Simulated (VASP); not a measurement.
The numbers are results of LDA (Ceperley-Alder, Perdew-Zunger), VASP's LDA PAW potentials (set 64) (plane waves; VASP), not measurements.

VASP input:

File KPOINTS:
```
Regular mesh
0
G
 4 6 6
```

### POSCAR
```
Si
1
    5.3230123178     0.0000000000     0.0000000000
    0.0000000000     3.8285099448     0.0000000000
    0.0000000000     0.0000000000     3.8405306158
Si
4
Direct
  0.0002082025   0.0000000000   0.0000000000
  0.2497917975   0.0000000000   0.5000000000
  0.5002082025   0.5000000000   0.5000000000
  0.7497917975   0.5000000000   0.0000000000
```

### INCAR
```
SYSTEM = Si
PREC = Accurate; ENCUT = 500; LREAL = .FALSE.
LASPH = .TRUE.
EDIFF = 1E-6; NELM = 100; ALGO = Normal
ISMEAR = 0; SIGMA = 0.05
IBRION = 2; NSW = 30; ISIF = 3
EDIFFG = -0.01
LWAVE = .FALSE.; LCHARG = .FALSE.
LATTICE_CONSTRAINTS = .FALSE. .FALSE. .TRUE.
```

POTCAR, in this order: Si (LDA.64 set). Program: vasp_std.

Output of the run:

**OSZICAR**
```
       N       E                     dE             d eps       ncg     rms          rms(c)
DAV:   1     0.303698531129E+02    0.30370E+02   -0.60537E+03  1152   0.104E+03
DAV:   2    -0.218995717951E+02   -0.52269E+02   -0.47186E+02  1572   0.142E+02
DAV:   3    -0.243285060258E+02   -0.24289E+01   -0.23908E+01  1464   0.303E+01
DAV:   4    -0.243715696566E+02   -0.43064E-01   -0.42991E-01  1416   0.496E+00
DAV:   5    -0.243727104541E+02   -0.11408E-02   -0.11346E-02  1428   0.709E-01    0.730E+00
DAV:   6    -0.239883182620E+02    0.38439E+00   -0.19777E-01  1296   0.244E+00    0.441E+00
DAV:   7    -0.238159698415E+02    0.17235E+00   -0.37698E-01  1300   0.339E+00    0.332E-01
DAV:   8    -0.238161577568E+02   -0.18792E-03   -0.23795E-02  1372   0.105E+00    0.873E-02
DAV:   9    -0.238160614410E+02    0.96316E-04   -0.82354E-04  1388   0.185E-01    0.798E-02
DAV:  10    -0.238160868971E+02   -0.25456E-04   -0.60295E-05  1372   0.552E-02    0.686E-02
DAV:  11    -0.238160869225E+02   -0.25387E-07   -0.26274E-06  1204   0.122E-02
   1 F= -.23816087E+02 E0= -.23816087E+02  d E =-.238161E+02
```

OUTCAR:
```
------------------------ aborting loop because EDIFF is reached ----------------------------------------
  FORCE on cell =-STRESS in cart. coord.  units (eV):
  Direction    XX          YY          ZZ          XY          YZ          ZX
  --------------------------------------------------------------------------------------
  Total        0.8397523      0.2512915      0.0109051      0.0000000      0.0000000      0.0000000
  in kB       17.1902939      5.1441066      0.2232339      0.0000000      0.0000000      0.0000000
  external PRESSURE =       7.5192114 kB  Pullay stress =       0.0000000 kB
  volume of cell :       78.27
      direct lattice vectors                 reciprocal lattice vectors
     5.323012318  0.000000000  0.000000000     0.187863552  0.000000000  0.000000000
     0.000000000  3.828509945  0.000000000     0.000000000  0.261198224  0.000000000
     0.000000000  0.000000000  3.840530616     0.000000000  0.000000000  0.260380687
 POSITION                                       TOTAL-FORCE (eV/Angst)
 -----------------------------------------------------------------------------------
      0.00111      0.00000      0.00000         0.002250     -0.000000     -0.000000
      1.32964      0.00000      1.92027        -0.002250     -0.000000      0.000000
      2.66261      1.91425      1.92027         0.002250      0.000000     -0.000000
      3.99115      1.91425      0.00000        -0.002250      0.000000      0.000000
 -----------------------------------------------------------------------------------
    total drift:                                0.000000      0.000000      0.000000
  FREE ENERGIE OF THE ION-ELECTRON SYSTEM (eV)
  ---------------------------------------------------
  free  energy   TOTEN  =       -23.8160869225 eV

  energy  without entropy=      -23.8160866896  energy(sigma->0) =      -23.81608681

 reached required accuracy - stopping structural energy minimisation
```
(Selected blocks of OUTCAR.)

The compound is Si in the diamond structure. This bulk cell without vacuum models a film held at in-plane strains of -1 % along x and 0 % along y, with z free to relax. The strains are counted from a reference cell that is itself not quite cubic, as happens when a coarse k-mesh treats equivalent directions unequally. That distortion is comparable with the strain, so the stresses are those of this mesh, not converged values for cubic Si strained by 1 %.
